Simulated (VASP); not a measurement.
```
As
1.0
    5.10194    -1.77685     0.50109
    5.10194     1.77685     0.50109
    4.19429     0.00000     3.44180
As
2
Direct
  0.21165   0.21165   0.21165
  0.78835   0.78835   0.78835
```

Method: r2SCAN meta-GGA, VASP's PBE PAW potentials (set 64) (plane waves; VASP). Run with 520 eV cut-off, 9×9×9 Γ-centred mesh, Gaussian smearing of 0.050 eV, potentials As.

Problem. The ions and cell shape at fixed volume are relaxed. Which structure does the run end with?

Solution. 
```
As
1.0
    5.00851    -1.79499     0.46130
    5.00851     1.79499     0.46130
    4.09159     0.00000     3.43203
As
2
Direct
  0.21299   0.21299   0.21299
  0.78701   0.78701   0.78701
```
Space group R-3m (166), at a tolerance of 0.03 Å.

Problem. How much energy does the relaxation gain?

Solution. The energy (σ→0) changes by -3.9 meV/atom, in 8 ionic steps.

The compound is As in the a7 structure. This cell is one point of a volume scan, at 0.97 of a reference volume that is itself far larger than that of real grey arsenic. The layers stand much further apart than in the real crystal, and the cell has a gap of about 0.43 eV, where grey arsenic is a semimetal. It shows stretched arsenic, not the equilibrium structure. Symmetry was kept, so distortions that lower it aren't found.
